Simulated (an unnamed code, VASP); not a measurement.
# Nb2SbN: VASP beside the unnamed code

One calculation is typed for both programs; each brings its own data sets and cutoff. How far apart do they land? The cell is invented: As first built, before any earlier steps moved the atoms: it takes the HfN structure with some of its atoms replaced by other elements, volume scaled by an estimate. It may not be a known or stable phase. The cell comes out of the VASP series on this material, whose earlier steps may have relaxed, scaled or displaced it; both programs get it as it stands.

Main program and level: unnamed code; plane waves, with VASP 6.6.1 beside it; relaxation of cell and atoms at PBEsol.

## (1) The starting structure

Symmetry: R-3m, No. 166, trigonal system. The conventional cell has a = 3.275 Å, b = 3.275 Å, c = 19.902 Å, α = 90.00°, β = 90.00°, γ = 120.00°. Sb has 6 Nb at 2.95 Å and 6 Sb at 3.27 Å nearest. Nearest to Nb lie 3 N at 2.16 Å. N has 6 Nb at 2.16 Å nearest. As first built, before any earlier steps moved the atoms: sites of the HfN structure (space group 225) filled with other elements, volume scaled by an estimate. Farther neighbours and most contacts between anions are not listed.

Structure file:

```xyz
4
Lattice="1.6375 0.9454 6.6339 -1.6375 0.9454 6.6339 0.0000 -1.8908 6.6339" Properties=species:S:1:pos:R:3 pbc="T T T"
Sb    0.0000    0.0000    9.9508
Nb    0.0000    0.0000   14.3179
Nb    0.0000    0.0000    5.5837
N     0.0000    0.0000    0.0000
```

## (2) VASP: relaxation of cell and atoms, PBEsol

The relaxed volume is the usual yardstick between codes: its relative difference is about their pressure difference at one cell divided by the bulk modulus.

Lines of VASP's logs that name or quote its potential files are left out.

The input, INCAR:

```
SYSTEM = Nb2SbN
PREC = Accurate
ENCUT = 520
EDIFF = 1E-06
NELM = 100
ISMEAR = 0
SIGMA = 0.05
LREAL = .FALSE.
ALGO = Normal
GGA = PS
NBANDS = 24
LORBIT = 11
LWAVE = .FALSE.
LCHARG = .FALSE.
KPAR = 2
IBRION = 2
NSW = 60
ISIF = 3
EDIFFG = -0.01
```

The input, POSCAR:

```
Nb2SbN
1.0
    1.6374627700      0.9453895700      6.6338621700
   -1.6374627700      0.9453895700      6.6338621700
    0.0000000000     -1.8907791500      6.6338621700
Sb Nb N
1 2 1
Direct
    0.5000000000      0.5000000000      0.5000000000
    0.7194340750      0.7194340750      0.7194340750
    0.2805659250      0.2805659250      0.2805659250
    0.0000000000      0.0000000000      0.0000000000
```

The input, KPOINTS:

```
Automatic mesh
0
Gamma
7 7 7
0 0 0
```

The projector-augmented-wave data sets are Sb, Nb_sv and N (PBE family, release 64).

On the command line:

```bash
$ mpirun -np 2 vasp_std
```

Numbers of over 12 decimals in the logs are rounded to 6 here.

The program printed:

```text
[banner, memory and clock lines left out]
running    2 mpi-ranks, on    1 nodes
 distrk:  each k-point on    1 cores,    2 groups
 distr:  one band on    1 cores,    1 groups

 POSCAR found type information on POSCAR SbNbN
 POSCAR found :  3 types and       4 ions
|                                                                             |
|               ----> ADVICE to this user running VASP <----                  |
|                                                                             |
|     You enforced a specific xc type in the INCAR file but a different       |
|     [... a line on the potential file left out ...]
|     I HOPE YOU KNOW WHAT YOU ARE DOING!                                     |
|                                                                             |

 LDA part: xc-table for (Slater+PW92), standard interpolation
 POSCAR, INCAR and KPOINTS ok, starting setup
 FFT: planning ... GRIDC
 FFT: planning ... GRID_SOFT
 FFT: planning ... GRID
 WAVECAR not read
 entering main loop
       N       E                     dE             d eps       ncg     rms          rms(c)
DAV:   1     0.384922664134E+03    0.38492E+03   -0.18837E+04  2120   0.149E+03
DAV:   2    -0.904657557672E+01   -0.39397E+03   -0.38296E+03  2720   0.550E+02
DAV:   3    -0.390820013761E+02   -0.30035E+02   -0.29609E+02  3608   0.121E+02
DAV:   4    -0.413736041863E+02   -0.22916E+01   -0.22808E+01  3344   0.295E+01
DAV:   5    -0.414472378978E+02   -0.73634E-01   -0.73597E-01  3456   0.507E+00    0.148E+01
DAV:   6    -0.380430728244E+02    0.34042E+01   -0.21464E+01  3168   0.303E+01    0.583E+00
DAV:   7    -0.378295132618E+02    0.21356E+00   -0.17073E+00  3240   0.935E+00    0.316E+00
DAV:   8    -0.378078672994E+02    0.21646E-01   -0.41066E-01  3096   0.353E+00    0.106E+00
DAV:   9    -0.377998169228E+02    0.80504E-02   -0.59466E-02  3968   0.167E+00    0.415E-01
DAV:  10    -0.378002862434E+02   -0.46932E-03   -0.68296E-03  2928   0.647E-01    0.163E-01
DAV:  11    -0.378000935868E+02    0.19266E-03   -0.20827E-03  3328   0.339E-01    0.353E-02
DAV:  12    -0.378000780429E+02    0.15544E-04   -0.16930E-04  3032   0.129E-01    0.146E-02
DAV:  13    -0.378000811066E+02   -0.30638E-05   -0.12876E-05  3040   0.280E-02    0.386E-03
DAV:  14    -0.378000807746E+02    0.33203E-06   -0.62374E-07  1920   0.871E-03
   1 F= -.37800081E+02 E0= -.37798705E+02  d E =-.378001E+02
[...]
2 F= -.37800934E+02 E0= -.37799395E+02  d E =-.853714E-03
[...]
3 F= -.37801452E+02 E0= -.37799958E+02  d E =-.137163E-02
[...]
4 F= -.37801887E+02 E0= -.37800349E+02  d E =-.434339E-03
 trial-energy change:   -0.000434  1 .order   -0.000447   -0.001800    0.000906
 step:   0.6085(harm=  0.6143)  dis= 0.00364  next Energy=   -37.802042 (dE=-0.589E-03)
 bond charge predicted
       N       E                     dE             d eps       ncg     rms          rms(c)
DAV:   1    -0.378029434792E+02   -0.10569E-02   -0.64346E-02  2784   0.274E+00    0.260E-01
DAV:   2    -0.378022196061E+02    0.72387E-03   -0.77252E-03  3040   0.826E-01    0.877E-02
DAV:   3    -0.378020477949E+02    0.17181E-03   -0.46996E-04  3288   0.169E-01    0.386E-02
DAV:   4    -0.378020388496E+02    0.89453E-05   -0.25126E-04  4016   0.969E-02    0.308E-02
DAV:   5    -0.378020442996E+02   -0.54501E-05   -0.83298E-06  2816   0.232E-02    0.183E-02
DAV:   6    -0.378020479586E+02   -0.36590E-05   -0.24498E-05  3856   0.294E-02    0.255E-03
DAV:   7    -0.378020480215E+02   -0.62950E-07   -0.78480E-07  1736   0.814E-03
   5 F= -.37802048E+02 E0= -.37800509E+02  d E =-.595620E-03
 curvature:  -0.44 expect dE=-0.121E-05 dE for cont linesearch -0.461E-07
 trial: gam= 0.02119 g(F)=  0.682E-06 g(S)=  0.205E-05 ort =-0.171E-04 (trialstep = 0.861E+00)
 search vector abs. value=  0.326E-05
 reached required accuracy - stopping structural energy minimisation
```

Parts of OUTCAR (step 2):

```text
ion  position               nearest neighbor table
   1  0.500  0.500  0.500-   3 2.95   3 2.95   2 2.95   2 2.95   3 2.95   2 2.95
   2  0.719  0.719  0.719-   4 2.16   4 2.16   4 2.16   3 2.83   3 2.83   3 2.83   1 2.95   1 2.95
                             1 2.95
   3  0.281  0.281  0.281-   4 2.16   4 2.16   4 2.16   2 2.83   2 2.83   2 2.83   1 2.95   1 2.95
                             1 2.95
   4  0.000  0.000  0.000-   2 2.16   2 2.16   3 2.16   3 2.16   2 2.16   3 2.16

  LATTYP: Found a trigonal (rhomboedric) cell.
 ALAT       =     6.8980557444
 COS(alpha) =     0.8873011546

 Subroutine GETGRP returns: Found 12 space group operations
 (whereof 12 operations were pure point group operations)

The static configuration has the point symmetry D_3d.

 Found     44 irreducible k-points:

   k-points           NKPTS =     44   k-points in BZ     NKDIM =     44   number of bands    NBANDS=     24

   dimension x,y,z NGX =    54 NGY =   54 NGZ =   54
   dimension x,y,z NGXF=   108 NGYF=  108 NGZF=  108

   ENCUT  =  520.0 eV  38.22 Ry    6.18 a.u.  12.83 12.83 12.83*2*pi/ulx,y,z

   NELECT =      36.0000    total number of electrons

 k-points in reciprocal lattice and weights: Automatic mesh
   0.00000000  0.00000000  0.00000000       0.003
   0.14285714  0.00000000  0.00000000       0.017
   0.28571429  0.00000000  0.00000000       0.017
   0.42857143 -0.00000000  0.00000000       0.017
   0.14285714  0.14285714  0.00000000       0.017
   0.28571429  0.14285714  0.00000000       0.035
   0.42857143  0.14285714 -0.00000000       0.035
  -0.42857143  0.14285714  0.00000000       0.035
  -0.28571429  0.14285714  0.00000000       0.035
[...]
0.42857143  0.42857143  0.42857143       0.006
  -0.42857143  0.42857143  0.42857143       0.017

 average (electrostatic) potential at core
       1 -80.3739       2 -76.7709       3 -76.7709       4 -58.4182

 E-fermi :  12.2022

 k-point     1 :       0.0000    0.0000    0.0000
  band No.  band energies     occupation
    ...
     13       5.4857      2.00000
     14       8.1211      2.00000
     15      10.6157      2.00000
     16      10.6157      2.00000
     17      11.5402      2.00000
     18      12.6995      0.00000
     19      12.6995      0.00000
     20      13.1394      0.00000
     21      13.6637      0.00000
     22      14.0935      0.00000
    ...

 k-point     2 :       0.1429    0.0000    0.0000
  band No.  band energies     occupation
    ...
     14       8.1136      2.00000
     15       9.9494      2.00000
     16      10.7910      2.00000
     17      11.3568      2.00000
     18      11.7263      2.00000
     19      12.6497      0.00000
     20      13.4295      0.00000
     21      14.1270      0.00000
     22      14.2015      0.00000
     23      15.0309      0.00000
    ...

 k-point     3 :       0.2857    0.0000    0.0000
  band No.  band energies     occupation
    ...
     14       8.2063      2.00000
     15       8.9800      2.00000
     16       9.4276      2.00000
     17      11.2157      2.00000
     18      11.4145      2.00000
     19      13.3006      0.00000
     20      13.4085      0.00000
     21      13.5076      0.00000
     22      14.1356      0.00000
     23      15.5315      0.00000
    ...

  Total        0.0090434      0.0090434     -0.0024696      0.0000000      0.0000000     -0.0000000
  in kB        0.2354555      0.2354555     -0.0642980      0.0000000      0.0000000     -0.0000000
  external PRESSURE =       0.1355377 kB  Pullay stress =       0.0000000 kB

  energy-cutoff  :      520.00
  volume of cell :       61.54
      direct lattice vectors                 reciprocal lattice vectors
     1.635098916  0.944024798  6.644377527     0.305791897  0.176549034  0.050167729
    -1.635098916  0.944024798  6.644377527    -0.305791897  0.176549034  0.050167729
    -0.000000000 -1.888049607  6.644377527     0.000000000 -0.353098068  0.050167729

 POSITION                                       TOTAL-FORCE (eV/Angst)
 -----------------------------------------------------------------------------------
     -0.00000     -0.00000      9.96657         0.000000      0.000000      0.000000
     -0.00000     -0.00000     14.34998        -0.000000     -0.000000      0.002658
     -0.00000     -0.00000      5.58316         0.000000      0.000000     -0.002658
     -0.00000      0.00000      0.00000        -0.000000      0.000000      0.000000
 -----------------------------------------------------------------------------------
    total drift:                               -0.000000     -0.000000     -0.000000

  FREE ENERGIE OF THE ION-ELECTRON SYSTEM (eV)
  ---------------------------------------------------
  free  energy   TOTEN  =       -37.8020480215 eV

  energy  without entropy=      -37.7989690009  energy(sigma->0) =      -37.80050851

 reached required accuracy - stopping structural energy minimisation

 total charge
# of ion       s       p       d       tot
------------------------------------------
    1        1.125   1.299   0.074   2.498
    2        2.145   6.026   2.572  10.742
    3        2.145   6.026   2.572  10.742
    4        1.241   2.464   0.000   3.705
--------------------------------------------------
tot          6.656  15.814   5.217  27.687

[... 3 further parts left out ...]
```

CONTCAR:

```
Nb2SbN
   1.00000000000000
     1.6350989160480454    0.9440247982741606    6.6443775272999650
    -1.6350989160480454    0.9440247982741606    6.6443775272999650
    -0.0000000000000000   -1.8880496065496641    6.6443775273022183
  Sb              Nb              N
     1     2     1
Direct
     0.5000000000000000    0.5000000000000000    0.5000000000000000
     0.7199057597415052    0.7199057597415052    0.7199057597415039
     0.2800942402584950    0.2800942402584950    0.2800942402584960
     0.0000000000000000    0.0000000000000000    0.0000000000000000
```

The run keeps the 12 symmetry operations of its start, so it cannot find a distortion of lower symmetry.

(Continued in part 2 of 2.)

[Lines on the potential files, build, host, timing and source positions are cut from VASP's logs without a mark.]

[Logs are printed without paths, hosts, clocks, repeated set-up lines and the standing remarks that a program may print on its own settings, such as how far it seeks lower states.]

[Hosts, paths, dates, database ids (printed as entryN), source tags and the programs' standing remarks are cut or masked in the printed files.]
